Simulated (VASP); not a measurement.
Consider the following.

```
CELL_PARAMETERS angstrom
      0.00000     2.98011     2.98011
      2.98011     0.00000     2.98011
      2.98011     2.98011     0.00000
ATOMIC_POSITIONS crystal
  Hg 0.00000 0.00000 0.00000
  S  0.25000 0.25000 0.25000
```

Computed with RPBE GGA, VASP's PBE PAW potentials (set 64) (plane waves; VASP). Numerical set-up: 520 eV cut-off, 10×10×10 Γ-centred mesh, first-order Methfessel-Paxton smearing of 0.10 eV, potentials Hg S.

**Question.** Give the stress tensor in GPa (positive for a compressed cell).

**Answer.** 
```
3.13  0.00  0.00
0.00  3.13  0.00
0.00  0.00  3.13
```
The pressure is its mean diagonal, 3.13 GPa.

The compound is HgS in the zinc blende structure, metacinnabar; cinnabar is the stable form. This cell is one point of a volume scan, at 0.94 of the reference volume.
